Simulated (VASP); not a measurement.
VASP runs on Ag2HgI4 (space group I-42m) share one base input (LDA (Ceperley-Alder, Perdew-Zunger), plane waves, VASP's LDA PAW potentials (set 64)) and change the settings named in each case.

File KPOINTS:
```
Automatic mesh
0
Gamma
3 3 3
0 0 0
```

### POSCAR
```
Ag2HgI4
1
   -3.2554570000     3.2554570000     6.4196240000
    3.2554570000    -3.2554570000     6.4196240000
    3.2554570000     3.2554570000    -6.4196240000
Ag Hg I
2 1 4
Direct
  0.7500000000   0.2500000000   0.5000000000
  0.2500000000   0.7500000000   0.5000000000
  0.5000000000   0.5000000000   0.0000000000
  0.3554300000   0.8823300000   0.0000000000
  0.1176700000   0.1176700000   0.4731000000
  0.8823300000   0.3554300000   0.0000000000
  0.6445700000   0.6445700000   0.5269000000
```

INCAR:
```
ALGO = Normal
EDIFF = 1E-6
ENCUT = 300
ISIF = 2
ISMEAR = -1
LASPH = .TRUE.
LCHARG = .FALSE.
LMAXMIX = 6
LREAL = .FALSE.
LWAVE = .FALSE.
NELM = 100
PREC = Accurate
SIGMA = 0.05
SYSTEM = Ag2HgI4
```

POTCAR, in this order: Ag Hg I (LDA.64 set). Program: vasp_std.

```tsv
change	E(σ→0) (eV/atom)	pressure (GPa)
base run	-2.5411	-3.15
GGA = PS, POTCAR Ag Hg I (PBE.64 set)	-2.2556	-1.77
GGA_COMPAT = .FALSE., LNONCOLLINEAR = .TRUE., LSORBIT = .TRUE., MAGMOM = 0.0 0.0 0.0 0.0 0.0 0.0 0.0 0.0 0.0 0.0 0.0 0.0 0.0 0.0 0.0 0.0 0.0 0.0 0.0 0.0 0.0, program vasp_ncl	-2.6723	-3.11
KPOINTS 5×5×5 Γ-centred mesh	-2.5420	-3.16
```
 Energies of different potentials or functionals have different zeros.

The structure comes from a computed database's Ag2HgI4 entry (I-42m); how it stands against other phases isn't given here. The cell was not relaxed at this level, its lattice was scaled by up to 2.5 %.
